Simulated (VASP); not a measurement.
Calculation: PBEsol GGA, VASP's PBE PAW potentials (set 64) (plane waves; VASP).

A VASP calculation is set up with these files.

**KPOINTS**
```
Automatic mesh
0
gamma
 16 16 16
0 0 0
```

### POSCAR
```
TePb
1
    0.0000000000     3.2205977311     3.2205977311
    3.2205977311     0.0000000000     3.2205977311
    3.2205977311     3.2205977311    -0.0000000000
Pb Te
1 1
Direct
  0.0000000000   0.0000000000   0.0000000000
  0.5000000000   0.5000000000   0.5000000000
```

### INCAR
```
ENCUT  =  400   # plane-wave cut-off (eV)
SYSTEM  =  TePb
NBANDS  =  42
GGA  =  PS
ALGO  =  Normal
CSHIFT  =  0.1
SIGMA  =  0.01   # width (eV)
LWAVE  =  .FALSE.
NELM  =  100   # most electronic steps
PREC  =  Accurate
LOPTICS  =  .TRUE.
ISMEAR  =  0
NEDOS  =  1001   # DOS grid
LMAXMIX  =  4   # l cut-off of mixed one-centre charges
LREAL  =  .FALSE.   # projection in real space or not
LCHARG  =  .FALSE.
EDIFF  =  1E-7
LASPH  =  .TRUE.   # aspherical one-centre terms
```

POTCAR, in this order: Pb_d Te (PBE.64 set). Program: vasp_std.

The resulting files:

OSZICAR:
```
       N       E                     dE             d eps       ncg     rms          rms(c)
DAV:   1     0.169427682626E+03    0.16943E+03   -0.60053E+03 12632   0.378E+02
DAV:   2     0.930766014501E+01   -0.16012E+03   -0.14471E+03 12932   0.150E+02
DAV:   3    -0.785880366594E+01   -0.17166E+02   -0.16881E+02 14700   0.476E+01
DAV:   4    -0.836244337356E+01   -0.50364E+00   -0.50301E+00 15232   0.811E+00
DAV:   5    -0.837583424370E+01   -0.13391E-01   -0.13389E-01 16080   0.139E+00    0.339E+00
DAV:   6    -0.826542510275E+01    0.11041E+00   -0.14038E-01 19394   0.149E+00    0.209E+00
DAV:   7    -0.825868878792E+01    0.67363E-02   -0.35411E-02 18216   0.515E-01    0.832E-01
DAV:   8    -0.825906732733E+01   -0.37854E-03   -0.37390E-03 16602   0.293E-01    0.903E-02
DAV:   9    -0.825909627207E+01   -0.28945E-04   -0.14520E-04 17824   0.407E-02    0.338E-02
DAV:  10    -0.825910869594E+01   -0.12424E-04   -0.20134E-05 17548   0.212E-02    0.198E-02
DAV:  11    -0.825910772215E+01    0.97379E-06   -0.40406E-06 18424   0.644E-03    0.398E-03
DAV:  12    -0.825910768174E+01    0.40405E-07   -0.42532E-07 14926   0.296E-03
   1 F= -.82591077E+01 E0= -.82591077E+01  d E =-.467581E-36
 imaginary and real dielectric function
```

### OUTCAR
```
------------------------ aborting loop because EDIFF is reached ----------------------------------------
  FORCE on cell =-STRESS in cart. coord.  units (eV):
  Direction    XX          YY          ZZ          XY          YZ          ZX
  --------------------------------------------------------------------------------------
  Total        0.0033554      0.0033554      0.0033554      0.0000000      0.0000000     -0.0000000
  in kB        0.0804658      0.0804658      0.0804658      0.0000000      0.0000000     -0.0000000
  external PRESSURE =       0.0804658 kB  Pullay stress =       0.0000000 kB
  volume of cell :       66.81
      direct lattice vectors                 reciprocal lattice vectors
     0.000000000  3.220597731  3.220597731    -0.155250684  0.155250684  0.155250684
     3.220597731  0.000000000  3.220597731     0.155250684 -0.155250684  0.155250684
     3.220597731  3.220597731  0.000000000     0.155250684  0.155250684 -0.155250684
  FREE ENERGIE OF THE ION-ELECTRON SYSTEM (eV)
  ---------------------------------------------------
  free  energy   TOTEN  =        -8.2591076817 eV

  energy  without entropy=       -8.2591076817  energy(sigma->0) =       -8.25910768

 plasma frequency squared (from intraband transitions) (eV^2)
  --------------------------------------------------------------------------------------
       0.000      -0.000      -0.000
      -0.000       0.000       0.000
      -0.000      -0.000       0.000

 plasma frequency squared (from interband transitions, int dw w eps(2)(w)) (eV^2)
  --------------------------------------------------------------------------------------
     340.567       0.000      -0.000      -0.000      -0.000      -0.000
      -0.000       0.000     340.567       0.000       0.000       0.000
      -0.000       0.000       0.000      -0.000     340.567       0.000
```
(Selected blocks of OUTCAR.)

File OUTCAR:
```
 val. band max:        5.5869567002   @ k =   0.5000   0.0000   0.0000

 cond. band min:       6.2348128360   @ k =   0.5000   0.0000   0.0000


 Fermi energy:         5.6715405277

 k-point     1 :       0.0000    0.0000    0.0000
  band No.  band energies     occupation
      1     -11.0585      2.00000
      2     -11.0585      2.00000
      3     -11.0468      2.00000
      4     -11.0468      2.00000
      5     -11.0468      2.00000
      6      -6.5291      2.00000
      7      -0.0041      2.00000
      8       4.2151      2.00000
      9       4.2151      2.00000
     10       4.2151      2.00000
     11       9.6540      0.00000
     12       9.6540      0.00000
     13       9.6540      0.00000
     14      11.3214      0.00000
     15      11.3214      0.00000
     16      11.3214      0.00000
     17      12.7858      0.00000
     18      13.0990      0.00000
     19      13.5703      0.00000
     20      13.5703      0.00000
     21      24.1164      0.00000
     22      24.1164      0.00000
     23      24.1164      0.00000
     24      25.1834      0.00000
     25      25.1834      0.00000
     26      25.1834      0.00000
     27      25.9991      0.00000
     28      25.9991      0.00000
     29      25.9991      0.00000
     30      27.0691      0.00000
     31      27.0691      0.00000
     32      30.0410      0.00000
     33      30.0410      0.00000
     34      30.0410      0.00000
     35      31.2178      0.00000
     36      32.3191      0.00000
     37      32.3191      0.00000
     38      32.3191      0.00000
     39      32.9976      0.00000
     40      33.6574      0.00000
     41      33.6574      0.00000
     42      34.9189      0.00000

 k-point     2 :       0.0625    0.0000    0.0000
  band No.  band energies     occupation
      1     -11.0589      2.00000
      2     -11.0589      2.00000
      3     -11.0467      2.00000
      4     -11.0463      2.00000
      5     -11.0463      2.00000
      6      -6.4948      2.00000
...
```

The dielectric response may not be converged in the k-mesh; for small gaps it tends to come out too large. Unless said otherwise, spin-orbit coupling is left out, though it shifts the bands of the heavy elements here.

The structure comes from a measured TePb entry (Fm-3m) of the Crystallography Open Database, whose conditions weren't checked. It was relaxed first.
